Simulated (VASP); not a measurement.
Method: PBE GGA, VASP's PBE PAW potentials (set 64) (plane waves; VASP).

VASP input:

INCAR:
```
! general
SYSTEM  = HfS2
PREC    = Accurate
ENCUT   = 520   ! plane-wave cut-off (eV)
LREAL   = .FALSE.
LASPH   = .TRUE.   ! aspherical one-centre terms

! electronic loop
EDIFF   = 1E-6   ! SCF stop (eV)
NELM    = 100
ALGO    = Normal   ! blocked Davidson
LMAXMIX = 6   ! l cut-off of mixed one-centre charges

! smearing
ISMEAR  = 0
SIGMA   = 0.05

! functional
GGA     = PE   ! PBE

! output
LWAVE   = .FALSE.
LCHARG  = .TRUE.
```

### POSCAR
```
HfS2
1
    1.8243926713    -3.1599405808     0.0000000000
    1.8243926713     3.1599405808     0.0000000000
    0.0000000000     0.0000000000     6.5060695494
Hf S
1 2
Direct
  0.0000000000   0.0000000000   0.0000000000
  0.3333330000   0.6666670000   0.2215855998
  0.6666670000   0.3333330000   0.7784144002
```

### KPOINTS
```
Automatic mesh
0
Gamma
6 6 3
0 0 0
```

POTCAR, in this order: Hf_pv S (PBE.64 set). Program: vasp_std.

The resulting files:

OUTCAR:
```
 ion  position               nearest neighbor table
   1  0.000  0.000  0.000-   2 2.55   3 2.55   3 2.55   2 2.55   3 2.55   2 2.55
   2  0.333  0.667  0.222-   1 2.55   1 2.55   1 2.55
   3  0.667  0.333  0.778-   1 2.55   1 2.55   1 2.55
  LATTYP: Found a hexagonal cell.
 ALAT       =     3.6487851531
 C/A-ratio  =     1.7830782785
 Subroutine PRICEL returns:
 Original cell was already a primitive cell.
 Subroutine GETGRP returns: Found 12 space group operations
The static configuration has the point symmetry D_3d.
The dynamic configuration has the point symmetry D_3d.
 Subroutine INISYM returns: Found 12 space group operations
 Subroutine IBZKPT returns following result:
 Found     17 irreducible k-points:

 Following reciprocal coordinates:
            Coordinates               Weight
  0.000000  0.000000  0.000000      1.000000
  0.166667 -0.000000  0.000000      6.000000
  0.333333  0.000000  0.000000      6.000000
  0.500000 -0.000000  0.000000      3.000000
  0.166667  0.166667  0.000000      6.000000
  0.333333  0.166667  0.000000     12.000000
  0.333333  0.333333  0.000000      2.000000
...
```

**OSZICAR**
```
       N       E                     dE             d eps       ncg     rms          rms(c)
DAV:   1     0.100397973540E+03    0.10040E+03   -0.10858E+04   510   0.128E+03
DAV:   2    -0.179421260385E+02   -0.11834E+03   -0.11645E+03   643   0.261E+02
DAV:   3    -0.247114300424E+02   -0.67693E+01   -0.67547E+01   727   0.558E+01
DAV:   4    -0.248007594654E+02   -0.89329E-01   -0.89299E-01   672   0.754E+00
DAV:   5    -0.248031042627E+02   -0.23448E-02   -0.23445E-02   741   0.110E+00    0.484E+01
DAV:   6    -0.230263299155E+02    0.17768E+01   -0.58881E+00   622   0.121E+01    0.367E+01
DAV:   7    -0.229834698197E+02    0.42860E-01   -0.18105E+00   657   0.843E+00    0.353E+00
DAV:   8    -0.229224024299E+02    0.61067E-01   -0.30926E-01   566   0.346E+00    0.185E+00
DAV:   9    -0.229202442055E+02    0.21582E-02   -0.31512E-02   749   0.115E+00    0.889E-01
DAV:  10    -0.229202492160E+02   -0.50104E-05   -0.31283E-03   664   0.316E-01    0.292E-01
DAV:  11    -0.229203652337E+02   -0.11602E-03   -0.66463E-04   720   0.154E-01    0.339E-01
DAV:  12    -0.229203339708E+02    0.31263E-04   -0.12327E-04   664   0.611E-02    0.103E-01
DAV:  13    -0.229203362190E+02   -0.22481E-05   -0.12761E-05   664   0.249E-02    0.173E-02
DAV:  14    -0.229203373667E+02   -0.11477E-05   -0.16409E-06   623   0.957E-03    0.855E-03
DAV:  15    -0.229203373837E+02   -0.16958E-07   -0.22876E-07   437   0.378E-03
   1 F= -.22920337E+02 E0= -.22920337E+02  d E =-.123820E-10
```

**OUTCAR**
```
------------------------ aborting loop because EDIFF is reached ----------------------------------------
  FORCE on cell =-STRESS in cart. coord.  units (eV):
  Direction    XX          YY          ZZ          XY          YZ          ZX
  --------------------------------------------------------------------------------------
  Total       -0.0302788     -0.0302787      0.0406176      0.0000000      0.0000000     -0.0000000
  in kB       -0.6466997     -0.6466996      0.8675181      0.0000000      0.0000000     -0.0000000
  external PRESSURE =      -0.1419604 kB  Pullay stress =       0.0000000 kB
  volume of cell :       75.01
      direct lattice vectors                 reciprocal lattice vectors
     1.824392671 -3.159940581  0.000000000     0.274063806 -0.158230823  0.000000000
     1.824392671  3.159940581  0.000000000     0.274063806  0.158230823  0.000000000
     0.000000000  0.000000000  6.506069549     0.000000000  0.000000000  0.153702630
  FREE ENERGIE OF THE ION-ELECTRON SYSTEM (eV)
  ---------------------------------------------------
  free  energy   TOTEN  =       -22.9203373837 eV

  energy  without entropy=      -22.9203373837  energy(sigma->0) =      -22.92033738
```
(Selected blocks of OUTCAR.)

File OUTCAR:
```
 val. band max:        2.1425239806   @ k =   0.0000   0.0000   0.0000

 cond. band min:       3.4227869951   @ k =   0.5000  -0.0000   0.3333


 Fermi energy:         2.3521315737

 k-point     1 :       0.0000    0.0000    0.0000
  band No.  band energies     occupation
      1     -28.5444      2.00000
      2     -28.4318      2.00000
      3     -28.4318      2.00000
      4     -10.6666      2.00000
      5      -9.1838      2.00000
      6      -2.1206      2.00000
      7      -0.4704      2.00000
      8      -0.4704      2.00000
      9       1.8266      2.00000
     10       2.1425      2.00000
     11       2.1425      2.00000
     12       4.2188      0.00000
     13       4.2188      0.00000
     14       4.8548      0.00000
     15       7.4996      0.00000

 k-point     2 :       0.1667   -0.0000    0.0000
  band No.  band energies     occupation
      1     -28.5357      2.00000
      2     -28.4775      2.00000
      3     -28.4421      2.00000
      4     -10.3658      2.00000
      5      -9.2148      2.00000
      6      -1.7741      2.00000
      7      -0.8493      2.00000
      8      -0.3233      2.00000
      9       0.6322      2.00000
     10       1.5672      2.00000
     11       1.9913      2.00000
     12       4.1148      0.00000
     13       4.9671      0.00000
     14       5.3233      0.00000
     15       7.2354      0.00000

 k-point     3 :       0.3333    0.0000    0.0000
  band No.  band energies     occupation
      1     -28.5679      2.00000
      2     -28.5177      2.00000
      3     -28.4627      2.00000
      4      -9.7248      2.00000
      5      -9.2339      2.00000
      6      -1.7978      2.00000
      7      -0.9122      2.00000
      8      -0.5429      2.00000
      9      -0.1748      2.00000
     10       1.0795      2.00000
     11       1.3007      2.00000
     12       3.6743      0.00000
     13       5.8424      0.00000
     14       6.0834      0.00000
     15       8.0424      0.00000
...
```

Without a dispersion term in the relaxation, distances and binding between the weakly bound layers, chains or molecules are unreliable, and so is what depends on them. Unless said otherwise, spin-orbit coupling is left out, though it shifts the bands of the heavy elements here.

The compound is HfS2 in the 1T layered structure. It was relaxed first, which changed the volume by +12 %.
